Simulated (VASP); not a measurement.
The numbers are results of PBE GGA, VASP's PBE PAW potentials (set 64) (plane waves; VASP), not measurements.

VASP input:

POSCAR:
```
MnAs
1.0
  1.8049062268  -3.1261888203   0.0000000000
  1.8049062268   3.1261888203   0.0000000000
  0.0000000000   0.0000000000   5.4416020050
Mn As
2 2
Cartesian
  0.0000000000   0.0000000000   2.7208010025
  0.0000000000   0.0000000000   0.0000000000
  1.8049062268   1.0420650242   1.3604005013
  1.8049062268  -1.0420650242   4.0812015038
```

### INCAR
```
SYSTEM = MnAs
PREC = Accurate
ENCUT = 480
EDIFF = 1E-7
NELM = 100
ALGO = Normal
LREAL = .FALSE.
LASPH = .TRUE.
ISMEAR = 1
SIGMA = 0.1
GGA = PE
LMAXMIX = 4
ISPIN = 2
MAGMOM = 2.9 2.9 -0.1 -0.1
LORBIT = 10
LWAVE = .FALSE.
LCHARG = .FALSE.
ISIF = 2
```

KPOINTS:
```
Automatic mesh
0
Gamma
10 10 6
0 0 0
```

POTCAR, in this order: Mn_pv As (PBE.64 set). Program: vasp_std.

Problem. What will the output report for the number of irreducible k-points (NKPTS), number of bands (NBANDS), largest plane-wave count, number of space-group operations, FFT grid (NGX, NGY, NGZ)?

Solution. 
```yaml
number of irreducible k-points (NKPTS): 56
number of bands (NBANDS): 25
largest_plane_wave_count: 1496
number_of_space_group_operations: 24
FFT grid (NGX, NGY, NGZ): 28 × 28 × 40
```

The compound is MnAs in the NiAs type structure. This cell was strained or had an atom moved on purpose.
